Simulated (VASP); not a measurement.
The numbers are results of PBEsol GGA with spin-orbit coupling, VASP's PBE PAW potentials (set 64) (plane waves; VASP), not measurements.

The input files of a VASP run:

### KPOINTS
```
Automatic mesh
0
Gamma
9 9 11
0 0 0
```

### INCAR
```
ALGO = Normal
EDIFF = 1E-6
ENCUT = 300
GGA = PS
GGA_COMPAT = .FALSE.
ISIF = 2
ISMEAR = -1
LASPH = .TRUE.
LCHARG = .FALSE.
LMAXMIX = 6
LNONCOLLINEAR = .TRUE.
LORBIT = 11
LREAL = .FALSE.
LSORBIT = .TRUE.
LWAVE = .FALSE.
MAGMOM = 0.0 0.0 0.0 0.0 0.0 0.0 0.0 0.0 0.0
NELM = 100
PREC = Accurate
SIGMA = 0.136
SYSTEM = YHg2
```

File POSCAR:
```
YHg2
4.8015320
  1.0000000000   0.0000000000   0.0000000000
 -0.5000000000   0.8660254685   0.0000000000
  0.0000000000   0.0000000000   0.7153223180
Y Hg
1 2
Direct
  0.0000000000   0.0000000000   0.0000000000
  0.3333330000   0.6666670000   0.5000000000
  0.6666670000   0.3333330000   0.5000000000
```

POTCAR, in this order: Y_sv Hg (PBE.64 set). Program: vasp_ncl.

Output

OUTCAR:
```
 ion  position               nearest neighbor table
   1  0.000  0.000  0.000-   2 3.26   3 3.26   2 3.26   3 3.26   3 3.26   3 3.26   2 3.26   2 3.26
                             3 3.26   3 3.26   2 3.26   2 3.26
   2  0.333  0.667  0.500-   3 2.77   3 2.77   3 2.77   1 3.26   1 3.26   1 3.26   1 3.26   1 3.26
                             1 3.26
   3  0.667  0.333  0.500-   2 2.77   2 2.77   2 2.77   1 3.26   1 3.26   1 3.26   1 3.26   1 3.26
                             1 3.26
  LATTYP: Found a hexagonal cell.
 ALAT       =     4.8015320000
 C/A-ratio  =     0.7153223180
 Subroutine PRICEL returns:
 Original cell was already a primitive cell.
 Subroutine GETGRP returns: Found 24 space group operations
The static configuration has the point symmetry D_6h.
The dynamic configuration has the point symmetry D_6h.
The overall configuration has the point symmetry D_6h.
 Subroutine INISYM returns: Found 24 space group operations
 Subroutine IBZKPT returns following result:
 Found     72 irreducible k-points:

 Following reciprocal coordinates:
            Coordinates               Weight
  0.000000  0.000000  0.000000      1.000000
  0.111111 -0.000000  0.000000      6.000000
  0.222222  0.000000  0.000000      6.000000
...
```

### OSZICAR
```
       N       E                     dE             d eps       ncg     rms          rms(c)
DAV:   1     0.199876054323E+03    0.19988E+03   -0.13196E+04  6048   0.109E+03
DAV:   2    -0.202538429641E+00   -0.20008E+03   -0.19527E+03  6514   0.347E+02
DAV:   3    -0.106424276710E+02   -0.10440E+02   -0.10306E+02  8480   0.700E+01
DAV:   4    -0.110710763661E+02   -0.42865E+00   -0.42752E+00  8696   0.100E+01
DAV:   5    -0.110769603476E+02   -0.58840E-02   -0.58822E-02  7808   0.107E+00    0.299E+01
DAV:   6    -0.104723751351E+02    0.60459E+00   -0.14097E+00  6798   0.118E+01    0.181E+01
DAV:   7    -0.103630933250E+02    0.10928E+00   -0.49372E-01  7314   0.474E+00    0.622E+00
DAV:   8    -0.103628852106E+02    0.20811E-03   -0.29591E-02  7702   0.981E-01    0.183E+00
DAV:   9    -0.103596815873E+02    0.32036E-02   -0.90211E-03  6814   0.724E-01    0.361E-01
DAV:  10    -0.103592319916E+02    0.44960E-03   -0.29772E-03  7500   0.373E-01    0.930E-02
DAV:  11    -0.103592443821E+02   -0.12390E-04   -0.14777E-04  8074   0.638E-02    0.453E-02
DAV:  12    -0.103592469205E+02   -0.25384E-05   -0.47097E-06  6562   0.143E-02    0.127E-02
DAV:  13    -0.103592484727E+02   -0.15521E-05   -0.12015E-06  4982   0.862E-03    0.598E-03
DAV:  14    -0.103592486665E+02   -0.19387E-06   -0.25572E-07  3648   0.356E-03
   1 F= -.10359249E+02 E0= -.10306125E+02  d E =-.106246E+00  mag=    -0.0000    -0.0000     0.0000
```

**OUTCAR**
```
------------------------ aborting loop because EDIFF is reached ----------------------------------------
  FORCE on cell =-STRESS in cart. coord.  units (eV):
  Direction    XX          YY          ZZ          XY          YZ          ZX
  --------------------------------------------------------------------------------------
  Total        0.1528221      0.1528222     -0.2466282      0.0000000     -0.0000000      0.0000000
  in kB        3.5704664      3.5704669     -5.7621081      0.0000000     -0.0000000      0.0000000
  external PRESSURE =       0.4596084 kB  Pullay stress =       0.0000000 kB
  volume of cell :       68.58
      direct lattice vectors                 reciprocal lattice vectors
     4.801532000  0.000000000  0.000000000     0.208266861  0.120242920  0.000000000
    -2.400766000  4.158249000  0.000000000     0.000000000  0.240485839  0.000000000
     0.000000000  0.000000000  3.434643000     0.000000000  0.000000000  0.291151075
 POSITION                                       TOTAL-FORCE (eV/Angst)
 -----------------------------------------------------------------------------------
      0.00000      0.00000      0.00000        -0.000000      0.000000     -0.000000
     -0.00000      2.77217      1.71732         0.000000      0.000000     -0.000000
      2.40077      1.38608      1.71732        -0.000000      0.000000      0.000000
 -----------------------------------------------------------------------------------
    total drift:                                0.000000      0.000000     -0.000000
  FREE ENERGIE OF THE ION-ELECTRON SYSTEM (eV)
  ---------------------------------------------------
  free  energy   TOTEN  =       -10.3592486665 eV

  energy  without entropy=      -10.2530022243  energy(sigma->0) =      -10.30612545

 total charge

# of ion       s       p       d       f       tot
--------------------------------------------------
    1        2.186   6.288   0.923   0.026   9.422
    2        0.838   0.556   9.214   0.000  10.608
    3        0.838   0.556   9.214   0.000  10.608
--------------------------------------------------
tot          3.861   7.401  19.351   0.026  30.638

 magnetization (x)

# of ion       s       p       d       f       tot
--------------------------------------------------
    1        0.000   0.000   0.000   0.000   0.000
    2        0.000  -0.000   0.000   0.000  -0.000
    3        0.000  -0.000  -0.000   0.000  -0.000
--------------------------------------------------
tot          0.000  -0.000  -0.000   0.000  -0.000

 magnetization (y)

# of ion       s       p       d       f       tot
--------------------------------------------------
    1       -0.000   0.000   0.000   0.000   0.000
    2        0.000   0.000  -0.000   0.000  -0.000
    3        0.000   0.000  -0.000   0.000  -0.000
--------------------------------------------------
tot         -0.000   0.000  -0.000   0.000  -0.000

 magnetization (z)

# of ion       s       p       d       f       tot
--------------------------------------------------
    1        0.000  -0.000  -0.000  -0.000  -0.000
    2        0.000   0.000   0.000   0.000   0.000
    3        0.000   0.000   0.000   0.000   0.000
--------------------------------------------------
tot          0.000  -0.000  -0.000  -0.000  -0.000

 Ion:    1  E_soc:     -0.0948116

 Ion:    2  E_soc:     -0.6926883

 Ion:    3  E_soc:     -0.6926883
```
(Selected blocks of OUTCAR.)

At this cut-off the stress carries a Pulay error, which pulls relaxed volumes low.

The structure comes from a computed database's YHg2 entry (P6/mmm); how it stands against other phases isn't given here. The cell was not relaxed at this level. The run is one of a series of settings (GGA_COMPAT = .FALSE., LNONCOLLINEAR = .TRUE., LSORBIT = .TRUE., MAGMOM = 0.0 0.0 0.0 0.0 0.0 0.0 0.0 0.0 0.0, program vasp_ncl against the base run), some of them coarse on purpose.
